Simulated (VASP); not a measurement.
Here is the system:

```
MnO2
1.0
    4.31637     0.00000     0.00000
    0.00000     4.31637     0.00000
    0.00000     0.00000     2.81232
Mn O
2 4
Direct
  0.00000   0.00000   0.00000
  0.50000   0.50000   0.50000
  0.30492   0.30492   0.00000
  0.69508   0.69508   0.00000
  0.19508   0.80492   0.50000
  0.80492   0.19508   0.50000
```

Computed with PBE GGA, VASP's PBE PAW potentials (set 64) (plane waves; VASP 6.6.1). Numerical set-up: 400 eV cut-off, 5×5×8 Γ-centred mesh, Fermi-Dirac smearing of 0.10 eV, potentials Mn_pv O.

At this cut-off the stress carries a Pulay error, which pulls relaxed volumes low. Energy and stress use the plane-wave basis of the starting cell. The run has a spin-polarised start. Other spin orders were not tried in this run.

Question: The ions, cell shape and volume are relaxed. Which structure does the run end with?

Answer: 
```
MnO2
1.0
    4.38204     0.00000     0.00000
    0.00000     4.38204     0.00000
    0.00000     0.00000     2.85484
Mn O
2 4
Direct
  0.00000   0.00000   0.00000
  0.50000   0.50000   0.50000
  0.30446   0.30446   0.00000
  0.69554   0.69554   0.00000
  0.19554   0.80446   0.50000
  0.80446   0.19554   0.50000
```
Space group P4_2/mnm (136), at a tolerance of 0.03 Å. The cell ends with 5.91 μB, on the sites 2.66 2.66 0.10 0.10 0.10 0.10 μB.

Question: How do energy and volume change from the first to the last step?

Answer: The energy (σ→0) changes by -20.7 meV/atom and the volume by +4.6 %, in 9 ionic steps.

The structure comes from a computed database's MnO2 entry, with the cell scaled before the run, so the changes in energy and volume also reflect that scaling; how it stands against other phases isn't given here. This run relaxes it. Symmetry was kept, so distortions that lower it aren't found. The run is one of a series of settings (EDIFFG = -0.01, IBRION = 2, ISIF = 3, NSW = 50 against the base run), some of them coarse on purpose.
